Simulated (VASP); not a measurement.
# Ta2Sb (Pnnm) in VASP: single point with PBE

Aim: the single point of Ta2Sb with PBE.

All numbers are computed with VASP 6.6.1; they aren't measurements. Logs are shortened: lines on timing, memory, paths and dates and some standing lists are left out, and cuts for length are marked.

## Step 1: The structure

The structure is orthorhombic, space group Pnnm (No. 58). The conventional cell has a = 4.935 Å, b = 6.023 Å, c = 3.760 Å, α = 90.00°, β = 90.00°, γ = 90.00°. Around Ta (site symmetry m) lie 1 Ta at 2.46 Å and 3 Sb at 2.49 to 2.50 Å. Sb (site symmetry 2/m) is surrounded by 6 Ta at 2.49 to 2.50 Å.

The cell was built by a generator and needn't be a form met in nature.

## Step 2: Single point, PBE

Input file INCAR:

```
SYSTEM = Ta2Sb
ALGO = Normal
EDIFF = 1E-7
ENCUT = 520
GGA = PE
ISIF = 2
ISMEAR = 0
LASPH = .True.
LCHARG = .False.
LREAL = .False.
LWAVE = .False.
NBANDS = 36
NELM = 100
PREC = Accurate
SIGMA = 0.1
```

Input file KPOINTS:

```
k-points
0
Gamma
  4 4 6
  0 0 0
```

Input file POSCAR:

```
Ta2Sb
1.0
    4.9352895837      0.0000000000      0.0000000000
    0.0000000000      6.0234828502      0.0000000000
    0.0000000000      0.0000000000      3.7602629362
Ta Sb
4 2
Direct
    0.2004000000      0.3787000000      0.0000000000
    0.7996000000      0.6213000000      0.0000000000
    0.7004000000      0.1213000000      0.5000000000
    0.2996000000      0.8787000000      0.5000000000
    0.0000000000      0.0000000000      0.0000000000
    0.5000000000      0.5000000000      0.5000000000
```

Potentials or basis: VASP PAW PBE potentials, release 64 (Ta_pv, Sb).

Run with:

```sh
$ cat potpaw_PBE.64/Ta_pv/POTCAR potpaw_PBE.64/Sb/POTCAR > POTCAR
$ mpirun -np 1 vasp_std > vasp.out
```

OUTCAR:

```text
SYSTEM = Ta2Sb
   EDIFF = 1E-7
   ENCUT = 520
   GGA = PE
   ISIF = 2
   ISMEAR = 0
   LASPH = .True.
   LREAL = .False.
   NELM = 100
   PREC = Accurate

 ion  position               nearest neighbor table
   1  0.200  0.379  0.000-   2 2.46   5 2.49   6 2.50   6 2.50   2 3.30   3 3.47   3 3.47   3 3.47
                             3 3.47   4 3.58   4 3.58   4 3.58   4 3.58
   2  0.800  0.621  0.000-   1 2.46   5 2.49   6 2.50   6 2.50   1 3.30   4 3.47   4 3.47   4 3.47
                             4 3.47   3 3.58   3 3.58   3 3.58   3 3.58
   3  0.700  0.121  0.500-   4 2.46   6 2.49   5 2.50   5 2.50   4 3.30   1 3.47   1 3.47   1 3.47
                             1 3.47   2 3.58   2 3.58   2 3.58   2 3.58
   4  0.300  0.879  0.500-   3 2.46   6 2.49   5 2.50   5 2.50   3 3.30   2 3.47   2 3.47   2 3.47
                             2 3.47   1 3.58   1 3.58   1 3.58   1 3.58
   5  0.000  0.000  0.000-   1 2.49   2 2.49   3 2.50   4 2.50   3 2.50   4 2.50
   6  0.500  0.500  0.500-   3 2.49   4 2.49   1 2.50   2 2.50   1 2.50   2 2.50

  LATTYP: Found a simple orthorhombic cell.
 ALAT       =     3.7602629362
 B/A-ratio  =     1.3124852351
 C/A-ratio  =     1.6018781007

  Lattice vectors:

 A1 = (   0.0000000000,   0.0000000000,   3.7602629362)
 A2 = (   4.9352895837,   0.0000000000,   0.0000000000)
 A3 = (   0.0000000000,   6.0234828502,   0.0000000000)

Analysis of symmetry for initial positions (statically):
=====================================================================
 Subroutine PRICEL returns:
 Original cell was already a primitive cell.

 Routine SETGRP: Setting up the symmetry group for a
 simple orthorhombic supercell.

 Subroutine GETGRP returns: Found  8 space group operations
 (whereof  4 operations were pure point group operations)
 out of a pool of  8 trial point group operations.

The static configuration has the point symmetry C_2h.
 The point group associated with its full space group is D_2h.

Analysis of symmetry for dynamics (positions and initial velocities):
=====================================================================
 Subroutine PRICEL returns:
 Original cell was already a primitive cell.

 Routine SETGRP: Setting up the symmetry group for a
 simple orthorhombic supercell.

 Subroutine GETGRP returns: Found  8 space group operations
 (whereof  4 operations were pure point group operations)
 out of a pool of  8 trial point group operations.

The dynamic configuration has the point symmetry C_2h.
 The point group associated with its full space group is D_2h.

 Subroutine INISYM returns: Found  8 space group operations
 (whereof  4 operations are pure point group operations),
 and found     1 'primitive' translations

----------------------------------------------------------------------------------------

                                     Primitive cell

  volume of cell :     111.7837

  direct lattice vectors                    reciprocal lattice vectors
     4.935289584  0.000000000  0.000000000     0.202622355  0.000000000  0.000000000
     0.000000000  6.023482850  0.000000000     0.000000000  0.166016908  0.000000000
     0.000000000  0.000000000  3.760262936     0.000000000  0.000000000  0.265938850

  length of vectors
     4.935289584  6.023482850  3.760262936     0.202622355  0.166016908  0.265938850

  position of ions in fractional coordinates (direct lattice)
     0.200400000  0.378700000  0.000000000
     0.799600000  0.621300000  0.000000000
     0.700400000  0.121300000  0.500000000
     0.299600000  0.878700000  0.500000000
     0.000000000  0.000000000  0.000000000
     0.500000000  0.500000000  0.500000000

  ion indices of the primitive-cell ions
   primitive index   ion index
                 1           1
                 2           2
                 3           3
                 4           4
                 5           5
                 6           6

----------------------------------------------------------------------------------------

 KPOINTS: k-points

Automatic generation of k-mesh.
 Grid dimensions read from file:
 generate k-points for:    4    4    6

 Generating k-lattice:

  Cartesian coordinates                     Fractional coordinates (reciprocal lattice)
     0.050655589  0.000000000  0.000000000     0.250000000  0.000000000  0.000000000
     0.000000000  0.041504227  0.000000000     0.000000000  0.250000000  0.000000000
     0.000000000  0.000000000  0.044323142     0.000000000  0.000000000  0.166666667

  Length of vectors
     0.050655589  0.041504227  0.044323142

  Shift w.r.t. Gamma in fractional coordinates (k-lattice)
     0.000000000  0.000000000  0.000000000

 Subroutine IBZKPT returns following result:
 ===========================================

 Found     36 irreducible k-points:

 Following reciprocal coordinates:
            Coordinates               Weight
  0.000000  0.000000  0.000000      1.000000
  0.250000  0.000000  0.000000      2.000000
  0.500000  0.000000  0.000000      1.000000
  0.000000  0.250000  0.000000      2.000000
  0.250000  0.250000  0.000000      4.000000
  0.500000  0.250000  0.000000      2.000000
[... 16 lines left out ...]
  0.250000  0.250000  0.333333      8.000000
  0.500000  0.250000  0.333333      4.000000
 [... further k-points ...]
   k-points           NKPTS =     36   k-points in BZ     NKDIM =     36   number of bands    NBANDS=     36
   number of dos      NEDOS =    301   number of ions     NIONS =      6
   total plane-waves  NPLWV =  53760
   dimension x,y,z NGX =    40 NGY =   48 NGZ =   28
   dimension x,y,z NGXF=    80 NGYF=   96 NGZF=   56
   ions per type =               4   2
   NGX,Y,Z   is equivalent  to a cutoff of  13.47, 13.25, 12.38 a.u.
   NGXF,Y,Z  is equivalent  to a cutoff of  26.95, 26.50, 24.76 a.u.
 SYSTEM =  Ta2Sb
   PREC   = accura    normal or accurate (medium, high low for compatibility)
   ISTART =      0    job   : 0-new  1-cont  2-samecut
   ICHARG =      2    charge: 1-file 2-atom 10-const
   ISPIN  =      1    spin polarized calculation?
   LNONCOLLINEAR =      F non collinear calculations
   LSORBIT =      F    spin-orbit coupling
   LASPH  =      T    aspherical Exc in radial PAW
   ENCUT  =  520.0 eV  38.22 Ry    6.18 a.u.   9.18 11.20  6.99*2*pi/ulx,y,z
   NELM   =    100;   NELMIN=  2; NELMDL= -5     # of ELM steps
   EDIFF  = 0.1E-06   stopping-criterion for ELM
   LREAL  =      F    real-space projection
   EDIFFG = 0.1E-05   stopping-criterion for IOM
   NSW    =      0    number of steps for IOM
   IBRION =     -1    ionic relax: 0-MD 1-quasi-New 2-CG
   NFREE  =      0    steps in history (QN), initial steepest desc. (CG)
   ISIF   =      2    stress and relaxation
   ISYM   =      2    0-nonsym 1-usesym 2-fastsym
   POTIM  = 0.5000    time-step for ionic-motion
   TEBEG  =    0.0;   TEEND  =   0.0 temperature during run
   PSTRESS=    0.0 pullay stress
   NELECT =      54.0000    total number of electrons
   NUPDOWN=      -1.0000    fix difference up-down
   EMIN   =  10.00;   EMAX   =-10.00  energy-range for DOS
   EFERMI =   0.00;   METHOD = LEGACY
   ISMEAR =     0;   SIGMA  =   0.10  broadening in eV -4-tet -1-fermi 0-gaus
   EFERMI_NEDOS =   21; number of points for ismear=-14 and -15
   IALGO  =     38    algorithm
   IMIX   =      4    mixing-type and parameters
     AMIX     =   0.40;   BMIX     =  1.00
     AMIX_MAG =   1.60;   BMIX_MAG =  1.00
  volume/ion in A,a.u.               =      18.63       125.73
  Fermi-wavevector in a.u.,A,eV,Ry     =   1.284537  2.427423 22.450089  1.650035
  Thomas-Fermi vector in A             =   2.416725
   LORBIT       =      0    0 simple, 1 ext, 2 COOP (PROOUT), +10 PAW based schemes
   GGA     = PE    functional components
   LHFCALC =     F    Hartree Fock is set to
   AEXX    =    0.0000 exact exchange contribution
   IVDW    =     0    specifies the selected vdW correction
   LEPSILON=     F    determine dielectric tensor
   LRPA    =     F    only Hartree local field effects (RPA)
 non-spin polarized calculation
 Gauss-broadening in eV      SIGMA  =   0.10
  energy-cutoff  :      520.00
  volume of cell :      111.78
 maximum number of plane-waves:      3040
 NGX is ok and might be reduce to    40
   NGX = 19   NGY = 23   NGZ = 13

 number of electron      54.0000006 magnetization

 Free energy of the ion-electron system (eV)
  ---------------------------------------------------
  ext. energy  EPLUGINS =         0.00000000
  ---------------------------------------------------
  free energy    TOTEN  =       -45.16513698 eV

  energy without entropy =      -45.14479197  energy(sigma->0) =      -45.15496447

 E-fermi :   8.1876     XC(G=0): -12.0634

 val. band max:        8.1399050339   @ k =   0.5000   0.2500   0.3333
 cond. band min:       8.1999775331   @ k =   0.2500   0.0000   0.0000
 fundamental gap:      0.0600724992
 Fermi energy:         8.1875939801

 k-point     1 :       0.0000    0.0000    0.0000
  band No.  band energies     occupation
      1     -26.5568      2.00000
      2     -26.4528      2.00000
      3     -26.2856      2.00000
      4     -26.2792      2.00000
      5     -26.2461      2.00000
      6     -26.2219      2.00000
[... 28 lines left out ...]
     35      11.2569      0.00000
     36      11.6907      0.00000

 k-point     2 :       0.2500    0.0000    0.0000
  band No.  band energies     occupation
      1     -26.5237      2.00000
      2     -26.4923      2.00000
      3     -26.3435      2.00000
      4     -26.2818      2.00000
      5     -26.2482      2.00000
      6     -26.1695      2.00000
[... 28 lines left out ...]
     35      11.7740      0.00000
     36      12.2239      0.00000

 k-point     3 :       0.5000    0.0000    0.0000
  band No.  band energies     occupation
      1     -26.5124      2.00000
      2     -26.5124      2.00000
      3     -26.3303      2.00000
      4     -26.3303      2.00000
      5     -26.1852      2.00000
      6     -26.1852      2.00000
[... 28 lines left out ...]
     35      11.5931      0.00000
     36      11.5931      0.00000
[... 742 lines left out ...]
 k-point    23 :       0.2500    0.2500    0.3333
  band No.  band energies     occupation
      1     -26.5021      2.00000
      2     -26.4943      2.00000
      3     -26.3277      2.00000
      4     -26.3182      2.00000
      5     -26.2551      2.00000
      6     -26.2351      2.00000
[... 28 lines left out ...]
     35      11.4358      0.00000
     36      12.1436      0.00000

 k-point    24 :       0.5000    0.2500    0.3333
  band No.  band energies     occupation
      1     -26.4826      2.00000
      2     -26.4826      2.00000
      3     -26.3568      2.00000
      4     -26.3568      2.00000
      5     -26.2418      2.00000
      6     -26.2418      2.00000
[... 28 lines left out ...]
     35      11.7525      0.00000
     36      11.7525      0.00000

 [... further k-points ...]
[... 5 lines left out ...]
  --------------------------------------------------------------------------------------
  -------------------------------------------------------------------------------------
  Total       36.8870622     36.7064853     29.6544850     -0.0000000      0.0000000      0.0000000
  in kB      528.6961138    526.1079342    425.0327897     -0.0000000      0.0000000      0.0000000
  external PRESSURE =     493.2789459 kB  Pullay stress =       0.0000000 kB

 VOLUME and BASIS-vectors are now :
 -----------------------------------------------------------------------------
  energy-cutoff  :      520.00
  volume of cell :      111.78
      direct lattice vectors                 reciprocal lattice vectors
     4.935289584  0.000000000  0.000000000     0.202622355  0.000000000  0.000000000
     0.000000000  6.023482850  0.000000000     0.000000000  0.166016908  0.000000000
     0.000000000  0.000000000  3.760262936     0.000000000  0.000000000  0.265938850

 POSITION                                       TOTAL-FORCE (eV/Angst)
 -----------------------------------------------------------------------------------
      0.98903      2.28109      0.00000         0.423362     -1.227534      0.000000
      3.94626      3.74239      0.00000        -0.423362      1.227534     -0.000000
      3.45668      0.73065      1.88013         0.423362      1.227534      0.000000
      1.47861      5.29283      1.88013        -0.423362     -1.227534     -0.000000
      0.00000      0.00000      0.00000        -0.000000      0.000000      0.000000
      2.46764      3.01174      1.88013        -0.000000      0.000000      0.000000
 -----------------------------------------------------------------------------------
    total drift:                                0.000000     -0.000000     -0.000000

  FREE ENERGIE OF THE ION-ELECTRON SYSTEM (eV)
  ---------------------------------------------------
  free  energy   TOTEN  =       -45.1651369816 eV

  energy  without entropy=      -45.1447919653  energy(sigma->0) =      -45.15496447
```

Run time: 1.7 min. Hardware: 1 thread of AMD EPYC 9R45 (Zen 5), shared host; peak memory 0.24 GiB.

Results:

| Property | Result |
| --- | --- |
| Free energy | -45.1651 eV |
| Pressure | 49.3 GPa |
| Largest force | 1.298 eV/Å |
| Band gap on the k mesh | none (metal or under the smearing width) |

Forces on the atoms (eV/Å):
```
Ta   0.423 -1.228  0.000
Ta  -0.423  1.228  0.000
Ta   0.423  1.228  0.000
Ta  -0.423 -1.228  0.000
Sb   0.000  0.000  0.000
Sb   0.000  0.000  0.000
```

Stress tensor (GPa, compression positive):
```
52.87  0.00  0.00
 0.00 52.61  0.00
 0.00  0.00 42.50
```

Caveat: the pressure on the cell as given is tens of GPa; forces of over 1 eV/Å show positions far from the minimum, so gaps and moduli don't describe the material at rest. Spin-orbit coupling is left out, which matters for the levels of Sb, Ta.
